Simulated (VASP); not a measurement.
All values below come from rev-vdW-DF2, VASP's PBE PAW potentials (set 64) (plane waves; VASP).

VASP ran on this input.

**INCAR**
```
# general
SYSTEM    =  CdSe
PREC      =  Accurate
ENCUT     =  520
LREAL     =  .FALSE.
LASPH     =  .TRUE.   # aspherical one-centre terms

# electronic loop
EDIFF     =  1E-6   # SCF stop (eV)
NELM      =  100
ALGO      =  Normal   # blocked Davidson
LMAXMIX   =  4   # l cut-off of mixed one-centre charges

# smearing
ISMEAR    =  0   # Gaussian
SIGMA     =  0.05

# functional
GGA       =  MK
LUSE_VDW  =  .TRUE.
AGGAC     =  0.0
PARAM1    =  0.1234568
PARAM2    =  0.7114
ZAB_VDW   =  -1.8867

# ions
IBRION    =  2   # conjugate gradients
NSW       =  60   # most ionic steps
ISIF      =  3   # ions, shape and volume
EDIFFG    =  -0.01   # ionic stop

# output
LWAVE     =  .FALSE.
LCHARG    =  .FALSE.
```

File KPOINTS:
```
Automatic mesh
0
Gamma
7 7 7
0 0 0
```

File POSCAR:
```
CdSe
1.0
  0.0000000000   3.0787103551   3.0787103551
  3.0787103551   0.0000000000   3.0787103551
  3.0787103551   3.0787103551   0.0000000000
Cd Se
1 1
Cartesian
  0.0000000000   0.0000000000   0.0000000000
  1.5393551776   1.5393551776   1.5393551776
```

POTCAR, in this order: Cd Se (PBE.64 set). Program: vasp_std.

Output of the run:

File OUTCAR:
```
 ion  position               nearest neighbor table
   1  0.000  0.000  0.000-   2 2.67   2 2.67   2 2.67   2 2.67
   2  0.250  0.250  0.250-   1 2.67   1 2.67   1 2.67   1 2.67
  LATTYP: Found a face centered cubic cell.
 ALAT       =     6.1574207102
 Subroutine PRICEL returns:
 Original cell was already a primitive cell.
 Subroutine GETGRP returns: Found 24 space group operations
The static configuration has the point symmetry T_d .
The dynamic configuration has the point symmetry T_d .
 Subroutine INISYM returns: Found 24 space group operations
 Subroutine IBZKPT returns following result:
 Found     20 irreducible k-points:

 Following reciprocal coordinates:
            Coordinates               Weight
  0.000000  0.000000  0.000000      1.000000
  0.142857  0.000000  0.000000      8.000000
  0.285714  0.000000  0.000000      8.000000
  0.428571  0.000000  0.000000      8.000000
  0.142857  0.142857  0.000000      6.000000
  0.285714  0.142857  0.000000     24.000000
  0.428571  0.142857  0.000000     24.000000
 -0.428571  0.142857  0.000000     24.000000
 -0.285714  0.142857  0.000000     24.000000
 -0.142857  0.142857  0.000000     12.000000
  0.285714  0.285714  0.000000      6.000000
  0.428571  0.285714  0.000000     24.000000
 -0.428571  0.285714  0.000000     24.000000
 -0.285714  0.285714  0.000000     12.000000
  0.428571  0.428571  0.000000      6.000000
 -0.428571  0.428571  0.000000     12.000000
  0.428571  0.285714  0.142857     24.000000
 -0.428571  0.285714  0.142857     48.000000
 -0.428571  0.428571  0.142857     24.000000
 -0.285714  0.428571  0.142857     24.000000
   k-points           NKPTS =     20   k-points in BZ     NKDIM =     20   number of bands    NBANDS=     13
   number of dos      NEDOS =    301   number of ions     NIONS =      2
   total plane-waves  NPLWV =  32768
   dimension x,y,z NGX =    32 NGY =   32 NGZ =   32
   dimension x,y,z NGXF=    64 NGYF=   64 NGZF=   64
   ions per type =               1   1
   PREC   = accura    normal or accurate (medium, high low for compatibility)
   ISTART =      0    job   : 0-new  1-cont  2-samecut
   ICHARG =      2    charge: 1-file 2-atom 10-const
   ISPIN  =      1    spin polarized calculation?
   LNONCOLLINEAR =      F non collinear calculations
   LSORBIT =      F    spin-orbit coupling
   INIWAV =      1    electr: 0-lowe 1-rand  2-diag
   ENCUT  =  520.0 eV  38.22 Ry    6.18 a.u.   8.10  8.10  8.10*2*pi/ulx,y,z
   NELM   =    100;   NELMIN=  2; NELMDL= -5     # of ELM steps
   EDIFF  = 0.1E-05   stopping-criterion for ELM
   LREAL  =      F    real-space projection
   NLSPLINE    = F    spline interpolate recip. space projectors
   LMAXMIX     =    4 max onsite mixed and CHGCAR
   VOSKOWN=      0    Vosko Wilk Nusair interpolation
   EDIFFG = -.1E-01   stopping-criterion for IOM
   NSW    =     60    number of steps for IOM
   NBLOCK =      1;   KBLOCK =     60    inner block; outer block
   IBRION =      2    ionic relax: 0-MD 1-quasi-New 2-CG
   NFREE  =      1    steps in history (QN), initial steepest desc. (CG)
   ISIF   =      3    stress and relaxation
   ISYM   =      2    0-nonsym 1-usesym 2-fastsym
   TEIN   =    0.0    initial temperature
   TEBEG  =    0.0;   TEEND  =   0.0 temperature during run
   SMASS  =  -3.00    Nose mass-parameter (am)
   PSTRESS=    0.0 pullay stress
   NELECT =      18.0000    total number of electrons
   EFERMI =   0.00;   METHOD = LEGACY
   ISMEAR =     0;   SIGMA  =   0.05  broadening in eV -4-tet -1-fermi 0-gaus
   IALGO  =     38    algorithm
   LDIAG  =      T    sub-space diagonalisation (order eigenvalues)
   IMIX   =      4    mixing-type and parameters
     AMIX     =   0.40;   BMIX     =  1.00
     AMIX_MAG =   1.60;   BMIX_MAG =  1.00
...
```

**OSZICAR**
```
       N       E                     dE             d eps       ncg     rms          rms(c)
DAV:   1     0.113810951516E+03    0.11381E+03   -0.91249E+03   528   0.125E+03
DAV:   2     0.331643818399E+01   -0.11049E+03   -0.10608E+03   585   0.290E+02
DAV:   3    -0.151144046667E+01   -0.48279E+01   -0.48062E+01   620   0.629E+01
DAV:   4    -0.153846907019E+01   -0.27029E-01   -0.27025E-01   565   0.457E+00
DAV:   5    -0.153863244688E+01   -0.16338E-03   -0.16338E-03   620   0.329E-01    0.577E+00
DAV:   6    -0.116841768566E+01    0.37021E+00   -0.72383E-01   685   0.110E+01    0.458E+00
DAV:   7    -0.114894934222E+01    0.19468E-01   -0.14916E-01   560   0.296E+00    0.207E+00
DAV:   8    -0.114871647561E+01    0.23287E-03   -0.12864E-02   535   0.169E+00    0.224E-01
DAV:   9    -0.114863993337E+01    0.76542E-04   -0.17772E-03   605   0.628E-01    0.450E-02
DAV:  10    -0.114865682211E+01   -0.16889E-04   -0.18663E-04   555   0.203E-01    0.403E-02
DAV:  11    -0.114867163020E+01   -0.14808E-04   -0.34899E-05   530   0.587E-02    0.131E-02
DAV:  12    -0.114867058892E+01    0.10413E-05   -0.65791E-06   550   0.367E-02    0.420E-03
DAV:  13    -0.114867047032E+01    0.11860E-06   -0.64188E-07   370   0.805E-03
   1 F= -.11486705E+01 E0= -.11486705E+01  d E =-.114867E+01
```

File OUTCAR:
```
------------------------ aborting loop because EDIFF is reached ----------------------------------------
  FORCE on cell =-STRESS in cart. coord.  units (eV):
  Direction    XX          YY          ZZ          XY          YZ          ZX
  --------------------------------------------------------------------------------------
  Total        0.0045333      0.0045333      0.0045333     -0.0000000     -0.0000000      0.0000000
  in kB        0.1244493      0.1244493      0.1244493     -0.0000000     -0.0000000      0.0000000
  external PRESSURE =       0.1244493 kB  Pullay stress =       0.0000000 kB
  volume of cell :       58.36
      direct lattice vectors                 reciprocal lattice vectors
     0.000000000  3.078710355  3.078710355    -0.162405664  0.162405664  0.162405664
     3.078710355  0.000000000  3.078710355     0.162405664 -0.162405664  0.162405664
     3.078710355  3.078710355  0.000000000     0.162405664  0.162405664 -0.162405664
  FREE ENERGIE OF THE ION-ELECTRON SYSTEM (eV)
  ---------------------------------------------------
  free  energy   TOTEN  =        -1.1486704703 eV

  energy  without entropy=       -1.1486704701  energy(sigma->0) =       -1.14867047

 reached required accuracy - stopping structural energy minimisation
```
(Selected blocks of OUTCAR.)

The compound is CdSe in the zinc blende structure, whereas wurtzite is the usual form. It was relaxed first, which changed the volume by +5 %. The start is the result of an earlier pass.
